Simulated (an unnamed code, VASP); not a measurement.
## CuGe: VASP beside the unnamed code

Wanted: the spread between two codes on one cell, functional and k mesh. The two relaxations start from unlike cells of this crystal (the structure described is the unnamed code's start), so only their ends are compared.

Main program and level: unnamed code; plane waves, with VASP 6.6.1 beside it; PBEsol.

### Step 1. The structure

The structure is cubic, space group Pm-3m (No. 221). Conventional cell: a = 3.142 Å, b = 3.142 Å, c = 3.142 Å, α = 90.00°, β = 90.00°, γ = 90.00°. Ge has 8 Cu at 2.72 Å nearest. Cu has 8 Ge at 2.72 Å nearest. Farther neighbours are not listed.

Coordinates:

```cif
data_structure
_symmetry_space_group_name_H-M 'Pm-3m'
_symmetry_Int_Tables_number 221
_cell_length_a 3.1420
_cell_length_b 3.1420
_cell_length_c 3.1420
_cell_angle_alpha 90.000
_cell_angle_beta 90.000
_cell_angle_gamma 90.000
_cell_volume 31.02
loop_
_atom_site_label
_atom_site_type_symbol
_atom_site_symmetry_multiplicity
_atom_site_Wyckoff_symbol
_atom_site_fract_x
_atom_site_fract_y
_atom_site_fract_z
_atom_site_occupancy
Ge1 Ge 1 b 0.50000 0.50000 0.50000 1
Cu1 Cu 1 a 0.00000 0.00000 0.00000 1
```

### Step 2. The unnamed code: relaxation of cell and atoms, PBEsol

The unnamed code runs on its PAW soft_1 files.

The relaxed volume is the usual yardstick between codes: in a stiff, nearly cubic crystal its relative difference is about their pressure difference at one cell divided by the bulk modulus.

input.yaml reads:

```yaml
crystal:
  lattice:
    - [3.142, 0.0, 0.0]
    - [0.0, 3.142, 0.0]
    - [0.0, 0.0, 3.142]
  atoms:
    - { symbol: Ge, position: [0.5, 0.5, 0.5] }
    - { symbol: Cu, position: [0.0, 0.0, 0.0], spin: 0.6 }
magnetization:
  spin_polarized: true
kpoints:
  mp_grid: { grid: [8, 8, 8] }
scf:
  occupations: { method: fermi_dirac, width: 0.05 }
hamiltonian:
  xc: pbesol
  pseudopotentials: { kind: paw, paw: { folder: soft_1 }, xc_functional: pbe }
relax:
  f_tol: 0.015
  max_steps: 70
  cell: {}
output:
  forces: true
  stress: true
```

On the command line:

```sh
$ dft run input.yaml --threads 4 --pin off --max-ram 8192MiB --backend cpu --events-out ev --progress --plain --runs-dir out
```

Numbers of over 12 decimals in the logs are rounded to 6 here.

What it wrote:

```text
Engine: dft, aarch64-unknown-linux-gnu
Pseudopotentials: kind: paw
Pseudopotential: Ge, paw, valence charge 14, recommended cutoff 420 eV (normal), soft_1/Ge.paw
Pseudopotential: Cu, paw, valence charge 19, recommended cutoff 420 eV (normal), soft_1/Cu.paw
Functional definition: PBEsol
  exchange = pbesol_x
  correlation = pbesol_c
Crystal: 2 atoms, lattice volume = 31.018 Å³
Basis set: ecut = 420 eV, 619 PW (Γ), exchange–correlation on 48×48×48 points (8 copies of the dense FFT grid, shifted against one another)
Bands: 21, of which v1, the nominal top of the filled ones, is band 17 counted from 1 (16 counted from 0)
Symmetry: 48 space group operations
Space group: Pm-3m (ITA 221), of the structure as read, at distance tolerance 3.1e-5 Å
Magnetic group: BNS 221.92 (UNI 1594), of the structure as read, at distance tolerance 3.1e-5 Å
k-points: 35 of 512
Non-local potential: Ge, projectors of the file, l = 0: 2, l = 1: 2, l = 2: 3, l = 3: 1
Non-local potential: Cu, projectors of the file, l = 0: 3, l = 1: 2, l = 2: 3, l = 3: 1
PAW form: soft (Blöchl's): semilocal exchange-correlation on the pseudo side does not see the compensation charge
PAW frozen core: Ge, regenerated for the run's functional, and the local potential with it (the file was generated under x = pbe(κ = 0.804, μ = 0.219515), c = pbe(β = 0.066725))
PAW frozen core: Cu, regenerated for the run's functional, and the local potential with it (the file was generated under x = pbe(κ = 0.804, μ = 0.219515), c = pbe(β = 0.066725))
PAW one-centre angular grid: Ge, 590 points (default); XC on 64 Gauss nodes
PAW one-centre angular grid: Cu, 590 points (default); XC on 64 Gauss nodes
Initial density: superposition of atomic densities (chi_scale 0.1, normalization cell)
Starting moments: Σ|m| = 0.6 μB on 1 of 2 sites
Initial wavefunctions: pseudopotential atomic-orbital guess
Functional: x = pbesol(κ = 0.804, μ = 0.123457), c = pbesol(β = 0.046)
SCF iter   1: F=—  HF=-10843.306149 eV  |F-HF|=—  |Δ(HF+E_count)|=         —  Δρ=1.58e-1 (↑1.58e-1 ↓9.43e-2)  dr2=1.40e1  dr2_m=3.06e-1  M=0.203 μB ∫|m|=0.253 μB  β_m=0.30  ethr=3.10e-3  ⟨swp⟩=4.7  Hψ=5820  notcnv=0
preconditioner: auto → none  [metal: Δε(μ)=0.023 eV  Ē_g=17.252 eV  σ=0.050 eV  W_gap=0.11  n_scr=6 (ndim 8)  ℏωp=33.3 eV  f_vac=0.000  D(μ)=0.96/eV (n_scr^D=6)  sad-step TF]
SCF iter   2: F=—  HF=-10842.206165 eV  |F-HF|=—  |Δ(HF+E_count)|=    1.10e0  Δρ=6.48e-2 (↑1.98e-2 ↓6.48e-2)  dr2=3.58e-1  dr2_m=4.06e-1  M=0.108 μB ∫|m|=0.109 μB  β_m=0.30  ethr=3.10e-3  ⟨swp⟩=2.3  Hψ=3525  notcnv=0  defer=16
SCF iter   3: F=—  HF=-10841.858754 eV  |F-HF|=—  |Δ(HF+E_count)|=   3.47e-1  Δρ=3.60e-2 (↑3.60e-2 ↓1.88e-2)  dr2=1.99e-1  dr2_m=1.95e-1  M=0.111 μB ∫|m|=0.112 μB  β_m=0.30  ethr=1.08e-3  ⟨swp⟩=2.0  Hψ=3452  notcnv=0  defer=16
SCF iter   4: F=—  HF=-10841.784701 eV  |F-HF|=—  |Δ(HF+E_count)|=   7.41e-2  Δρ=2.35e-2 (↑2.35e-2 ↓1.84e-2)  dr2=1.54e-2  dr2_m=1.23e-1  M=0.088 μB ∫|m|=0.089 μB  β_m=0.30  ethr=6.04e-4  ⟨swp⟩=2.0  Hψ=2393  notcnv=0  defer=16
SCF iter   5: F=—  HF=-10841.806689 eV  |F-HF|=—  |Δ(HF+E_count)|=   2.20e-2  Δρ=2.54e-2 (↑7.89e-3 ↓2.54e-2)  dr2=6.04e-2  dr2_m=7.75e-2  M=0.069 μB ∫|m|=0.070 μB  β_m=0.30  ethr=4.68e-5  ⟨swp⟩=2.0  Hψ=2402  notcnv=0  defer=16
SCF iter   6: F=—  HF=-10841.816511 eV  |F-HF|=—  |Δ(HF+E_count)|=   9.82e-3  Δρ=1.87e-2 (↑6.48e-3 ↓1.87e-2)  dr2=3.16e-2  dr2_m=4.47e-2  M=0.057 μB ∫|m|=0.058 μB  β_m=0.30  ethr=4.68e-5  ⟨swp⟩=2.2  Hψ=2348  notcnv=0  defer=16
Mixer restart at iter 6: flushing history
spin-set hold released at iteration 6 (site moments contracting): the magnetisation degrees of freedom join the quasi-Newton model from the next iteration; the mixer history was flushed
SCF iter   7: F=—  HF=-10841.817317 eV  |F-HF|=—  |Δ(HF+E_count)|=   8.06e-4  Δρ=1.23e-2 (↑1.23e-2 ↓6.48e-3)  dr2=7.50e-3  dr2_m=2.49e-2  M=0.048 μB ∫|m|=0.049 μB  β_m=0.38  ethr=4.68e-5  ⟨swp⟩=2.0  Hψ=2200  notcnv=0  defer=16
SCF iter   8: F=—  HF=-10841.820181 eV  |F-HF|=—  |Δ(HF+E_count)|=   2.86e-3  Δρ=1.27e-2 (↑1.49e-3 ↓1.27e-2)  dr2=2.69e-2  dr2_m=1.33e-2  M=0.037 μB ∫|m|=0.038 μB  β_m=0.26  ethr=2.27e-5  ⟨swp⟩=2.0  Hψ=3280  notcnv=0  defer=16
SCF iter   9: F=—  HF=-10841.817389 eV  |F-HF|=—  |Δ(HF+E_count)|=   2.79e-3  Δρ=3.48e-3 (↑3.48e-3 ↓3.38e-3)  dr2=2.17e-5  dr2_m=3.34e-3  M=0.023 μB ∫|m|=0.024 μB  β_m=0.55  ethr=2.27e-5  ⟨swp⟩=2.0  Hψ=2310  notcnv=0  defer=20
SCF iter  10: F=—  HF=-10841.817828 eV  |F-HF|=—  |Δ(HF+E_count)|=   4.39e-4  Δρ=3.12e-4 (↑1.93e-4 ↓3.12e-4)  dr2=3.62e-5  dr2_m=5.32e-6  M=0.005 μB ∫|m|=0.005 μB  β_m=0.57  ethr=6.58e-8  ⟨swp⟩=2.0  Hψ=2663  notcnv=0  defer=20
SCF iter  11: F=—  HF=-10841.817828 eV  |F-HF|=—  |Δ(HF+E_count)|=   5.87e-7  Δρ=7.36e-5 (↑7.36e-5 ↓6.46e-5)  dr2=3.35e-7  dr2_m=1.27e-6  M=0.003 μB ∫|m|=0.003 μB  β_m=0.61  ethr=6.58e-8  ⟨swp⟩=2.0  Hψ=2254  notcnv=0  defer=20
[...]
SCF iter   8: F=-10841.860675 eV  HF=-10841.860675 eV  |F-HF|=4.81e-9  |Δ(HF+E_count)|=   1.85e-8  Δρ=5.44e-6 (↑5.44e-6 ↓3.91e-6)  dr2=1.42e-9  dr2_m=5.34e-9  M=0.000 μB ∫|m|=0.000 μB  β_m=0.80  ethr=8.24e-11  ⟨swp⟩=1.2  Hψ=4067  notcnv=0
iter 9 did not close the SCF: its close was put off for a magnetic moment that had not settled (scf_convergence_deferred on its scf_iter line)
SCF iter   9: F=-10841.860675 eV  HF=-10841.860675 eV  |F-HF|=2.18e-11  |Δ(HF+E_count)|=   7.79e-9  Δρ=9.77e-7 (↑9.77e-7 ↓6.35e-7)  dr2=4.01e-11  dr2_m=1.57e-10  M=0.000 μB ∫|m|=0.000 μB  β_m=0.90  ethr=4.30e-12  ⟨swp⟩=1.0  Hψ=4066  notcnv=0
SCF iter  10: F=-10841.860675 eV  HF=-10841.860675 eV  |F-HF|=3.64e-12  |Δ(HF+E_count)|=  1.89e-10  Δρ=1.71e-7 (↑8.83e-8 ↓1.71e-7)  dr2=3.38e-12  dr2_m=3.41e-12  M=0.000 μB ∫|m|=0.000 μB  ethr=1.00e-12  ⟨swp⟩=1.0  Hψ=3957  notcnv=0
the starting moments were not kept: the SCF closed with an absolute magnetisation of 3.8e-6 μB, where they sum to 0.6 μB in size (1 site). That is at most 0.1 of that sum. Measured as dr2_m measures the in/out step, that magnetisation stands 3.3e-12 eV from none, at or under the dr2_threshold of 2.0e-7 eV: it is no larger than a step whose dr2_m would equal this threshold.
SCF 2 converged in 10 iterations: F = -10841.860675 eV  dr2 = 3.38e-12
relax step   2: F+E_penalty+E_count = -10841.86067519 eV  Δ(F+E_penalty+E_count) = -4.284e-2 eV  max|allowed force component| = 8.217e-31 eV/Å  Δτ_max = 0.0000 Å  P = +0.219 GPa  Ω = 28.914 Å³  energy of the carried Pulay correction = +9.890e-4 eV  (10 SCF iters, dr2 threshold 2.00e-7 eV, accepted)
[...]
relax step   3: F+E_penalty+E_count = -10841.86068175 eV  Δ(F+E_penalty+E_count) = -6.562e-6 eV  max|allowed force component| = 1.989e-30 eV/Å  Δτ_max = 0.0000 Å  P = -0.032 GPa  Ω = 28.981 Å³  energy of the carried Pulay correction = +9.561e-4 eV  (6 SCF iters, dr2 threshold 1.20e-7 eV, accepted)
[...]
relax step   4: F+E_penalty+E_count = -10841.85966394 eV  Δ(F+E_penalty+E_count) = +1.018e-3 eV  max|allowed force component| = 1.019e-30 eV/Å  Δτ_max = 0.0000 Å  P = -0.023 GPa  Ω = 28.981 Å³  stress off target by 2.27e-2 GPa  SCF on the basis re-selected at this cell (its energy is not comparable with the rows above)  (7 SCF iters)
basis re-selected at this cell: Δ(F+E_penalty+E_count) = +1.018e-3 eV, ΔP = +0.009 GPa vs the last step (what re-selecting the basis moved, of the pressure what is left beyond the Pulay correction that the steps carried, after the strain that the cell walked since its last selection, with what the two solves' SCF thresholds leave and, on support functions, any second-order correction that the steps lacked; it is no m [...]
SCF converged after 7 iterations
Magnetization: -0.0000 μB (16.5000 up, 16.5000 down)
Absolute magnetization: 0.0000 μB (∫|ρ↑−ρ↓|, with the PAW one-centre terms)
Spin contamination: 0.0000 ħ² per cell (⟨S²⟩ above its minimum at these occupations)
Per-site moments (μB) at R_I (Å): [(-2.804913658454005e-7, 1.097303), (-2.079212932914328e-7, 1.097303)]
Free energy (F): -10841.859664 eV
Harris-Foulkes:  -10841.859664 eV  (|F-HF|=1.82e-12)
Internal energy: -10841.845490 eV  (E = F + TS)
E sigma→0 (E₀):  -10841.852577 eV
Entropy (-TS):   -0.014174 eV (-7.087 meV/atom)
Fermi energy:    14.281115 eV
--- Per-component energies (eV) ---
  E_band       = -486.843884
  E_kinetic    = 354.463920
  E_local      = -6660.011485  (includes V_loc(G=0)·N_el)
  E_nonlocal   = 1111.583018
  E_hartree    = 2945.418088
  E_xc         = -140.349716
  E_vxc        = -154.762482  (∫ρ·V_xc dr)
  E_paw        = -3749.741192  (= ΣΔE_a)
  E_vpaw       = -1028.954056  (= ΣTr[D̂ρ^β])
  E_aug_tail   = 0.001000  (compensation charges beyond the density's cutoff)
  E_ewald      = -4704.333263
  E_core_change = 1.124140  (= ΣΔE_core)
  E_smearing   = -0.014174  (= −TS)
  E_closure    = -0.000000  (closes the sum)
  Σ components = -10841.859664   (vs F -10841.859664, Δ=0.00e0)
--- Forces (eV/Å), atoms counted from 1 ---
  atom   1  Ge     0.00000000     0.00000000    -0.00000000
  atom   2  Cu    -0.00000000     0.00000000     0.00000000
  max |Σ_I F_I| component: 2.17e-30 eV/Å
--- Stress (GPa, compression-positive) ---
       -0.022690       0.000000       0.000000
        0.000000      -0.022690       0.000000
        0.000000       0.000000      -0.022690
  P = ⅓ Tr σ = -0.0227 GPa (-0.227 kbar)
--- Relaxed structure (3 steps of the walk, 3 accepted, 1 SCFs on fresh bases) ---
  F+E_penalty+E_count = -10841.85966394 eV   max|allowed force component| = 1.019e-30 eV/Å   (the final SCF, on the basis selected at the relaxed cell)
  cell:  # Å, volume = 28.9812 Å³
    - [3.071653, 0, 0]
    - [0, 3.071653, 0]
    - [0, 0, 3.071653]
  atoms:
    - { symbol: Ge, position: [0.5, 0.5, 0.5] }
    - { symbol: Cu, position: [0, 0, 0] }
```

Run time: 4.1 s. Hardware: 4 threads of Arm Neoverse V1, shared host; peak memory 0.34 GiB.

Reading the cycles: dr2 is the Hartree energy of the density residual (eV), the measure of convergence; HF is the Harris–Foulkes estimate of the energy, which meets the free energy F at convergence.

(Continued in part 2 of 2.)

[Lines on the potential files, build, host, timing and source positions are cut from VASP's logs without a mark.]

[Logs are printed without paths, hosts, clocks, repeated set-up lines and the standing remarks that a program may print on its own settings, such as how far it seeks lower states.]

[Hosts, paths, dates, database ids (printed as entryN), source tags and the programs' standing remarks are cut or masked in the printed files.]

[VASP runs that did not converge can be left out without a line of their own.]
